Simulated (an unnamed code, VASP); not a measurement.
**Cross-check of Pb between VASP and the unnamed code**

Aim: how closely do two programs agree when they are given the same cell, functional and k mesh? The cell is taken from a series of runs on this material, whose earlier steps may have relaxed, scaled, displaced or heated it; both programs get it as it stands.

Program: the unnamed code. Level of theory: plane waves, with VASP 6.6.1 beside it; PBEsol. Results are calculated unless marked as measured.

### Step 1. Starting point

The cell holds 5 atoms: 5 Pb. Its edges and angles: a = 3.506 Å, b = 3.506 Å, c = 46.663 Å, α = 90.0°, β = 90.0°, γ = 120.0°. Vacuum lies along c.

### Step 2. VASP: zone-centre phonons, PBEsol

Second derivatives magnify differences that forces hide, and they need a tight electronic threshold.

Lines of VASP's logs that name or quote its potential files are left out.

Contents of INCAR:

```
SYSTEM = Pb
PREC = Accurate
ENCUT = 500
EDIFF = 1E-08
NELM = 120
ISMEAR = 1
SIGMA = 0.2
LREAL = .FALSE.
ALGO = Normal
GGA = PS
NBANDS = 43
LORBIT = 11
LWAVE = .FALSE.
LCHARG = .FALSE.
ISIF = 2
IBRION = 8
LASPH = .TRUE.
GGA_COMPAT = .FALSE.
NELMDL = -8
KPAR = 2
```

Contents of POSCAR:

```
Pb
1.0
    3.5064847145      0.0000000000      0.0000000000
   -1.7532423573      3.0367048408      0.0000000000
    0.0000000000      0.0000000000     46.6630351320
Pb
5
Direct
    0.9999999999      1.0000000000      0.1444756222
    0.3333333333      0.6666666666      0.2011717266
    0.6666666666      0.3333333333      0.2617868719
    0.9999999999      1.0000000000      0.3224020172
    0.3333333333      0.6666666666      0.3790981216
```

Contents of KPOINTS:

```
Automatic mesh
0
Gamma
12 12 1
0 0 0
```

PAW data sets: Pb_d (PBE family, release 64).

The run is started by

```console
mpirun -np 2 vasp_std
```

Numbers of over 12 decimals in the logs are rounded to 6 here.

The log of the run:

```text
[banner, memory and clock lines left out]
running    2 mpi-ranks, on    1 nodes
 distrk:  each k-point on    1 cores,    2 groups
 distr:  one band on    1 cores,    1 groups

 POSCAR found type information on POSCAR Pb
 POSCAR found :  1 types and       5 ions
|                                                                             |
|               ----> ADVICE to this user running VASP <----                  |
|                                                                             |
|     You enforced a specific xc type in the INCAR file but a different       |
|     [... a line on the potential file left out ...]
|     I HOPE YOU KNOW WHAT YOU ARE DOING!                                     |
|                                                                             |

 LDA part: xc-table for (Slater+PW92), standard interpolation
 POSCAR, INCAR and KPOINTS ok, starting setup
 FFT: planning ... GRIDC
 FFT: planning ... GRID_SOFT
 FFT: planning ... GRID
 WAVECAR not read
 entering main loop
       N       E                     dE             d eps       ncg     rms          rms(c)
DAV:   1     0.759457065592E+03    0.75946E+03   -0.30802E+04  1826   0.136E+03
DAV:   2     0.503804704196E+02   -0.70908E+03   -0.70094E+03  1773   0.409E+02
DAV:   3    -0.164872780438E+02   -0.66868E+02   -0.66243E+02  1915   0.180E+02
DAV:   4    -0.195684550826E+02   -0.30812E+01   -0.30777E+01  1961   0.497E+01
DAV:   5    -0.196894363442E+02   -0.12098E+00   -0.12098E+00  2134   0.836E+00
DAV:   6    -0.196939495166E+02   -0.45132E-02   -0.45131E-02  2382   0.187E+00
DAV:   7    -0.196940637368E+02   -0.11422E-03   -0.11422E-03  2590   0.195E-01
DAV:   8    -0.196940662494E+02   -0.25126E-05   -0.25121E-05  2486   0.282E-02    0.152E+00
DAV:   9    -0.195381295794E+02    0.15594E+00   -0.56117E-01  2227   0.123E+01    0.939E-01
DAV:  10    -0.195074031528E+02    0.30726E-01   -0.50728E-01  2132   0.878E+00    0.502E-01
DAV:  11    -0.194816498955E+02    0.25753E-01   -0.19773E-01  2047   0.572E+00    0.281E-01
DAV:  12    -0.194818438519E+02   -0.19396E-03   -0.33522E-02  1912   0.250E+00    0.200E-01
DAV:  13    -0.194802073968E+02    0.16365E-02   -0.63621E-03  1915   0.101E+00    0.915E-02
DAV:  14    -0.194789830060E+02    0.12244E-02   -0.15805E-03  2283   0.376E-01    0.540E-02
[...]
DAV:  26    -0.194800769340E+02   -0.50230E-05   -0.23166E-07  1774   0.721E-03    0.293E-04
DAV:  27    -0.194800805418E+02   -0.36078E-05   -0.15934E-07  1707   0.644E-03    0.150E-04
DAV:  28    -0.194800810226E+02   -0.48081E-06   -0.46240E-09  1304   0.148E-03    0.142E-04
DAV:  29    -0.194800815049E+02   -0.48230E-06    0.21599E-09  1113   0.123E-03    0.952E-05
DAV:  30    -0.194800816182E+02   -0.11329E-06    0.59730E-09  1112   0.626E-04    0.250E-05
DAV:  31    -0.194800816350E+02   -0.16755E-07    0.83988E-09  1070   0.299E-04    0.157E-05
DAV:  32    -0.194800816763E+02   -0.41355E-07    0.84454E-09   983   0.138E-04    0.986E-06
DAV:  33    -0.194800816860E+02   -0.96697E-08    0.86684E-09  1031   0.156E-04
   1 F= -.19480082E+02 E0= -.19481055E+02  d E =0.292121E-02
 Linear response reoptimize wavefunctions to high precision
DAV:   1    -0.194800816897E+02   -0.36907E-08    0.87777E-09  1006   0.767E-05
DAV:   2    -0.194800816896E+02    0.72760E-10    0.87683E-09  1033   0.423E-05
DAV:   3    -0.194800816897E+02   -0.10186E-09    0.87893E-09   979   0.281E-05
 Linear response DOF=           6
 Linear response progress:
  Degree of freedom:   1/  6
       N       E                     dE             d eps       ncg     rms          rms(c)
RMM:   1    -0.318816284315E+00   -0.31882E+00   -0.20690E-01  9393   0.351E+00
RMM:   2    -0.320935149702E+00   -0.21189E-02   -0.11400E-02  9968   0.720E-01    0.195E-02
RMM:   3    -0.321042462488E+00   -0.10731E-03   -0.15374E-03 10574   0.228E-01    0.119E-02
RMM:   4    -0.320911731999E+00    0.13073E-03   -0.12779E-04 10335   0.693E-02    0.517E-03
RMM:   5    -0.320898229723E+00    0.13502E-04   -0.20978E-05 10937   0.252E-02    0.520E-03
RMM:   6    -0.320889646111E+00    0.85836E-05   -0.25521E-06 10725   0.847E-03    0.272E-03
RMM:   7    -0.320867807601E+00    0.21839E-04   -0.69059E-07 10402   0.444E-03    0.354E-04
RMM:   8    -0.320862239127E+00    0.55685E-05   -0.30372E-07 10749   0.186E-03    0.197E-04
RMM:   9    -0.320858731181E+00    0.35079E-05   -0.86812E-08 10193   0.798E-04    0.811E-05
RMM:  10    -0.320858683111E+00    0.48070E-07   -0.93166E-08 10379   0.359E-04    0.413E-05
RMM:  11    -0.320859393436E+00   -0.71032E-06   -0.66746E-08 11142   0.181E-04    0.176E-05
RMM:  12    -0.320859434678E+00   -0.41242E-07   -0.61670E-08 11085   0.833E-05    0.115E-05
RMM:  13    -0.320859475433E+00   -0.40756E-07   -0.26521E-08 11238   0.420E-05    0.396E-06
RMM:  14    -0.320859512278E+00   -0.36845E-07   -0.20981E-08 11402   0.234E-05    0.202E-06
RMM:  15    -0.320859530821E+00   -0.18543E-07   -0.10337E-08 11333   0.134E-05    0.107E-06
RMM:  16    -0.320859557948E+00   -0.27126E-07   -0.97060E-09 11080   0.883E-06    0.281E-07
RMM:  17    -0.320859553025E+00    0.49222E-08   -0.37263E-09  8303   0.587E-06    0.162E-07
 first order change of Fermi-energy   0.14196E-03
 force on displaced ion       1 direction 1 :  -0.490   0.000  -0.001
 Linear response progress:
  Degree of freedom:   2/  6
[...]
Degree of freedom:   3/  6
       N       E                     dE             d eps       ncg     rms          rms(c)
RMM:   1    -0.318625672816E+00   -0.31863E+00   -0.19333E-01  9374   0.354E+00
RMM:   2    -0.320801612646E+00   -0.21759E-02   -0.12392E-02 10033   0.749E-01    0.194E-02
RMM:   3    -0.320951173044E+00   -0.14956E-03   -0.17055E-03 10673   0.239E-01    0.116E-02
RMM:   4    -0.320838112317E+00    0.11306E-03   -0.13882E-04 10486   0.726E-02    0.522E-03
RMM:   5    -0.320824302798E+00    0.13810E-04   -0.21308E-05 11003   0.259E-02    0.400E-03
RMM:   6    -0.320818348190E+00    0.59546E-05   -0.22681E-06 10766   0.865E-03    0.278E-03
RMM:   7    -0.320798288219E+00    0.20060E-04   -0.74889E-07 10709   0.449E-03    0.378E-04
RMM:   8    -0.320792733687E+00    0.55545E-05   -0.75021E-08 10932   0.176E-03    0.225E-04
RMM:   9    -0.320787283400E+00    0.54503E-05   -0.80894E-08  9260   0.726E-04    0.859E-05
RMM:  10    -0.320787514512E+00   -0.23111E-06   -0.43750E-08  9348   0.356E-04    0.483E-05
RMM:  11    -0.320788261798E+00   -0.74729E-06   -0.23853E-09 11302   0.175E-04    0.245E-05
RMM:  12    -0.320788281940E+00   -0.20141E-07    0.30017E-09 11243   0.772E-05    0.121E-05
RMM:  13    -0.320788463550E+00   -0.18161E-06   -0.13999E-08 11291   0.377E-05    0.685E-06
RMM:  14    -0.320788391347E+00    0.72203E-07    0.13294E-09 11437   0.204E-05    0.150E-06
RMM:  15    -0.320788412652E+00   -0.21305E-07   -0.33528E-09 11302   0.110E-05    0.361E-07
RMM:  16    -0.320788417409E+00   -0.47574E-08   -0.23145E-09  9379   0.661E-06    0.224E-07
 first order change of Fermi-energy   0.12154E-03
 force on displaced ion       2 direction 1 :  -0.686   0.000   0.001
 Linear response progress:
  Degree of freedom:   4/  6
       N       E                     dE             d eps       ncg     rms          rms(c)
RMM:   1    -0.386593284481E+00   -0.38659E+00   -0.18465E-01  2373   0.363E+00
RMM:   2    -0.388243318486E+00   -0.16500E-02   -0.15972E-02  2610   0.902E-01    0.397E-02
RMM:   3    -0.388875647646E+00   -0.63233E-03   -0.28866E-03  2762   0.291E-01    0.338E-02
RMM:   4    -0.388709879926E+00    0.16577E-03   -0.31651E-04  2768   0.101E-01    0.246E-02
RMM:   5    -0.388569464194E+00    0.14042E-03   -0.67119E-05  2772   0.423E-02    0.112E-02
RMM:   6    -0.388523048033E+00    0.46416E-04   -0.11382E-05  2791   0.177E-02    0.507E-03
RMM:   7    -0.388488177401E+00    0.34871E-04   -0.25858E-06  2771   0.922E-03    0.121E-03
RMM:   8    -0.388485085858E+00    0.30915E-05   -0.26443E-07  2745   0.325E-03    0.496E-04
RMM:   9    -0.388481594217E+00    0.34916E-05   -0.22933E-08  2734   0.136E-03    0.155E-04
RMM:  10    -0.388479525787E+00    0.20684E-05    0.13898E-08  2370   0.680E-04    0.586E-05
RMM:  11    -0.388478789588E+00    0.73620E-06   -0.91885E-09  2808   0.316E-04    0.302E-05
RMM:  12    -0.388478918478E+00   -0.12889E-06    0.93480E-09  2775   0.148E-04    0.197E-05
RMM:  13    -0.388478917493E+00    0.98497E-09    0.65800E-09  2852   0.849E-05    0.117E-05
 first order change of Fermi-energy   0.23981E+00
 force on displaced ion       2 direction 3 :   0.000   0.000  -3.250
 Linear response progress:
  Degree of freedom:   5/  6
       N       E                     dE             d eps       ncg     rms          rms(c)
RMM:   1    -0.318860218119E+00   -0.31886E+00   -0.20357E-01  5421   0.317E+00
RMM:   2    -0.320960657360E+00   -0.21004E-02   -0.10926E-02  5706   0.657E-01    0.172E-02
RMM:   3    -0.321063610197E+00   -0.10295E-03   -0.15001E-03  6124   0.210E-01    0.103E-02
RMM:   4    -0.320945296732E+00    0.11831E-03   -0.12711E-04  5992   0.633E-02    0.443E-03
RMM:   5    -0.320931049759E+00    0.14247E-04   -0.16033E-05  6267   0.218E-02    0.284E-03
RMM:   6    -0.320896792917E+00    0.34257E-04   -0.23398E-06  5920   0.823E-03    0.346E-04
RMM:   7    -0.320894996816E+00    0.17961E-05   -0.42873E-07  6089   0.316E-03    0.273E-04
RMM:   8    -0.320893973800E+00    0.10230E-05   -0.11135E-07  6321   0.130E-03    0.225E-04
RMM:   9    -0.320890486189E+00    0.34876E-05   -0.53626E-08  6334   0.569E-04    0.462E-05
RMM:  10    -0.320890045606E+00    0.44058E-06   -0.11452E-08  6109   0.256E-04    0.185E-05
RMM:  11    -0.320890032199E+00    0.13407E-07   -0.15444E-08  6454   0.120E-04    0.123E-05
RMM:  12    -0.320890246899E+00   -0.21470E-06   -0.21006E-08  6564   0.590E-05    0.307E-06
RMM:  13    -0.320890325261E+00   -0.78362E-07   -0.15915E-08  6593   0.281E-05    0.291E-06
RMM:  14    -0.320890335571E+00   -0.10310E-07   -0.70370E-09  5974   0.152E-05    0.138E-06
RMM:  15    -0.320890335410E+00    0.16135E-09   -0.63635E-09  5561   0.853E-06    0.687E-07
 first order change of Fermi-energy  -0.15256E-03
 force on displaced ion       3 direction 1 :  -0.492   0.000   0.000
 Linear response progress:
  Degree of freedom:   6/  6
       N       E                     dE             d eps       ncg     rms          rms(c)
RMM:   1    -0.386609158097E+00   -0.38661E+00   -0.19529E-01  2371   0.333E+00
RMM:   2    -0.388123919182E+00   -0.15148E-02   -0.15866E-02  2531   0.842E-01    0.311E-02
RMM:   3    -0.388502304708E+00   -0.37839E-03   -0.27193E-03  2729   0.273E-01    0.150E-02
RMM:   4    -0.388544064121E+00   -0.41759E-04   -0.27704E-04  2777   0.907E-02    0.213E-02
RMM:   5    -0.388429202097E+00    0.11486E-03   -0.47745E-05  2726   0.343E-02    0.747E-03
RMM:   6    -0.388383809703E+00    0.45392E-04   -0.75314E-06  2727   0.146E-02    0.229E-03
RMM:   7    -0.388371512578E+00    0.12297E-04   -0.14574E-06  2790   0.559E-03    0.696E-04
RMM:   8    -0.388365848462E+00    0.56641E-05   -0.39828E-07  2718   0.227E-03    0.245E-04
RMM:   9    -0.388364786160E+00    0.10623E-05   -0.16295E-07  2368   0.109E-03    0.101E-04
RMM:  10    -0.388363860330E+00    0.92583E-06   -0.34483E-08  2816   0.492E-04    0.671E-05
RMM:  11    -0.388363516775E+00    0.34356E-06   -0.17609E-08  2840   0.228E-04    0.502E-05
RMM:  12    -0.388363423272E+00    0.93502E-07   -0.18099E-08  2677   0.133E-04    0.307E-05
RMM:  13    -0.388363623177E+00   -0.19990E-06   -0.90267E-09  2777   0.908E-05    0.177E-05
RMM:  14    -0.388363745506E+00   -0.12233E-06    0.84152E-08  2908   0.702E-05    0.936E-06
RMM:  15    -0.388363708960E+00    0.36546E-07   -0.28181E-09  2900   0.377E-05    0.496E-06
RMM:  16    -0.388363702203E+00    0.67573E-08   -0.11688E-08  2917   0.305E-05    0.279E-06
 first order change of Fermi-energy  -0.98338E-04
 force on displaced ion       3 direction 3 :   0.000   0.000  -2.079
 Linear response finished
```

(Continued in part 2 of 3.)

[Lines on the potential files, build, host, timing and source positions are cut from VASP's logs without a mark.]

[Logs are printed without paths, hosts, clocks, repeated set-up lines and the standing remarks that a program may print on its own settings, such as how far it seeks lower states.]

[Hosts, paths, dates, database ids (printed as entryN), source tags and the programs' standing remarks are cut or masked in the printed files.]

[VASP runs that did not converge can be left out without a line of their own.]
